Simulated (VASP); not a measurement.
# K₈C: nudged elastic band

K₈C, defect, 9 atoms in the cell. PBE, nudged elastic band; PAW potentials K_sv, C (PBE set).

Path: an interstitial C atom hops to the next site of its kind; Moving images: 3; Length of the hop (Å): 1.907.

## Input

INCAR.step1:
```
SYSTEM = K8C
ALGO = Normal
EDIFF = 1E-6
EDIFFG = -0.02
ENCUT = 400
IBRION = 2
ISIF = 2
ISMEAR = 1
KPAR = 6
LASPH = .True.
LCHARG = .False.
LREAL = .False.
LWAVE = .False.
NELM = 100
NSW = 100
POTIM = 0.5
PREC = Normal
SIGMA = 0.1
```

INCAR.step3:
```
SYSTEM = K8C
ALGO = Normal
EDIFF = 1E-6
EDIFFG = -0.05
ENCUT = 400
IBRION = 1
IMAGES = 3
ISMEAR = 1
KPAR = 2
LASPH = .True.
LCHARG = .False.
LREAL = .False.
LWAVE = .False.
NELM = 100
NSW = 100
POTIM = 0.3
PREC = Normal
SIGMA = 0.1
SPRING = -5
```

KPOINTS:
```
k-points
0
Gamma
  3 3 3
```

00/POSCAR:
```
K8C
1.0
   -5.3951170334      5.3951170334      5.3951170334
    5.3951170334     -5.3951170334      5.3951170334
    5.3951170334      5.3951170334     -5.3951170334
K C
8 1
Direct
    0.0505931189      0.9922802397      0.0428733586
    0.9416871208      0.9922802397      0.4494068811
    0.0174794981      0.4418387957      0.0756407024
    0.0505931189      0.5077197603      0.5583128792
    0.6338019068      0.0581612043      0.0756407024
    0.4243592976      0.0581612043      0.4825205019
    0.4243592976      0.4418387957      0.8661980932
    0.4571266414      0.5077197603      0.4494068811
    0.1250000000      0.2500000000      0.3750000000
```

01/POSCAR:
```
K8C
1.0
   -5.3951170334      5.3951170334      5.3951170334
    5.3951170334     -5.3951170334      5.3951170334
    5.3951170334      5.3951170334     -5.3951170334
K C
8 1
Direct
    0.0506065350      1.0014910484      0.0334963004
    0.9607077502      1.0097683686      0.4509404867
   -0.0017066518      0.4401298540      0.0581623890
    0.0506065362      0.5171102346      0.5491154877
    0.6337979100      0.0590765931      0.0747201211
    0.4243125952      0.0066353906      0.4758794191
    0.4243125942      0.4484331759      0.9176772039
    0.4582033628      0.4901339864      0.4680705745
    0.1241593681      0.2772213497      0.3469380190
```

02/POSCAR:
```
K8C
1.0
   -5.3951170334      5.3951170334      5.3951170334
    5.3951170334     -5.3951170334      5.3951170334
    5.3951170334      5.3951170334     -5.3951170334
K C
8 1
Direct
    0.0506737575      1.0106192700      0.0243956630
    0.9794887918      1.0270165164      0.4524707950
   -0.0205779774      0.4384582000      0.0409653030
    0.0506737571      0.5262780961      0.5400544876
    0.6338340077      0.0600360935      0.0738000174
    0.4243365725     -0.0450343132      0.4690728230
    0.4243365740      0.4552637506      0.9693708866
    0.4589522662      0.4726523957      0.4862982245
    0.1232822505      0.3047102199      0.3185720291
```

03/POSCAR:
```
K8C
1.0
   -5.3951170334      5.3951170334      5.3951170334
    5.3951170334     -5.3951170334      5.3951170334
    5.3951170334      5.3951170334     -5.3951170334
K C
8 1
Direct
    0.0507920180      1.0199313749      0.0153305571
    0.9984792073      1.0444387077      0.4540416040
   -0.0395427908      0.4367956801      0.0236604248
    0.0507920194      0.5354614609      0.5308606444
    0.6339693746      0.0609933976      0.0729747819
    0.4241884890     -0.0964961343      0.4622877069
    0.4241884877      0.4619007818      1.0206846224
    0.4579754936      0.4539254505      0.5040512406
    0.1241577011      0.3330492823      0.2911084194
```

04/POSCAR:
```
K8C
1.0
   -5.3951170334      5.3951170334      5.3951170334
    5.3951170334     -5.3951170334      5.3951170334
    5.3951170334      5.3951170334     -5.3951170334
K C
8 1
Direct
    0.0509666220      1.0294481110      0.0062592668
    1.0176326048      1.0620009295      0.4556316753
   -0.0585962441      0.4351444891      0.0062592668
    0.0509666220      0.5447073552      0.5215185110
    0.6341470320      0.0620009295      0.0721461025
    0.4241101816     -0.1480359209      0.4556316753
    0.4241101816      0.4684785063      1.0721461025
    0.4566630001      0.4351444891      0.5215185110
    0.1250000000      0.3611111111      0.2638888889
```

POSCAR.step1:
```
K8C
1.0
   -5.3951170334      5.3951170334      5.3951170334
    5.3951170334     -5.3951170334      5.3951170334
    5.3951170334      5.3951170334     -5.3951170334
K C
8 1
Direct
    0.0000000000      0.0000000000      0.0000000000
    0.0000000000      0.0000000000      0.5000000000
    0.0000000000      0.5000000000      0.0000000000
    0.0000000000      0.5000000000      0.5000000000
    0.5000000000      0.0000000000      0.0000000000
    0.5000000000      0.0000000000      0.5000000000
    0.5000000000      0.5000000000      0.0000000000
    0.5000000000      0.5000000000      0.5000000000
    0.1250000000      0.2500000000      0.3750000000
```

POSCAR.step2:
```
K8C
1.0
   -5.3951170334      5.3951170334      5.3951170334
    5.3951170334     -5.3951170334      5.3951170334
    5.3951170334      5.3951170334     -5.3951170334
K C
8 1
Direct
    0.0000000000      0.0000000000      0.0000000000
    0.0000000000      0.0000000000      0.5000000000
    0.0000000000      0.5000000000      0.0000000000
    0.0000000000      0.5000000000      0.5000000000
    0.5000000000      0.0000000000      0.0000000000
    0.5000000000      0.0000000000      0.5000000000
    0.5000000000      0.5000000000      0.0000000000
    0.5000000000      0.5000000000      0.5000000000
    0.1250000000      0.3750000000      0.2500000000
```

Commands (each step's output is kept before the next begins):
```
cat potpaw_PBE.64/K_sv/POTCAR potpaw_PBE.64/C/POTCAR > POTCAR
cp INCAR.step1 INCAR
cp POSCAR.step1 POSCAR
mpirun -np 6 vasp_std > vasp.out
cp POSCAR.step2 POSCAR
mpirun -np 6 vasp_std > vasp.out
# 00 and 04 hold the relaxed ends, the second shifted as a whole so that the mean position stays; the images between are interpolated (pair-distance (IDPP))
cp INCAR.step3 INCAR
mpirun -np 6 vasp_std > vasp.out
```

## Result

- Barrier (eV): 0.000
- Barrier of the reverse step (eV): 0.000
- Energy of the second end over the first (eV): 0.000
- Top of the path (share of its length): 1.00
- Length of the path (Å): 4.49
- Steps of the band: 28
- Ionic steps, all stages: 73
- Electronic steps, all stages: 1248

Energy along the relaxed band:

| Image | Distance along the path (Å) | Energy above the first end (eV) | Slope along the path (eV/Å) | Largest force across the path (eV/Å) |
|---|---|---|---|---|
| 0 | 0.000 | 0.000 | relaxed end |  |
| 1 | 1.121 | -0.230 | -0.215 | 0.022 |
| 2 | 2.246 | -0.354 | 0.001 | 0.046 |
| 3 | 3.371 | -0.229 | 0.215 | 0.022 |
| 4 | 4.492 | 0.000 | relaxed end |  |

There is no barrier: the path lies up to 354 meV below its first end, which is no minimum.

Limits: the cell holds 9 atoms, so the vacancy or interstitial meets its own images and the barrier isn't that of a lone defect.

VASP 6.6.1 took 2794 s on 6 cores (Intel Xeon Platinum 8259CL @ 2.50GHz (Skylake/Cascade Lake)), a shared host.
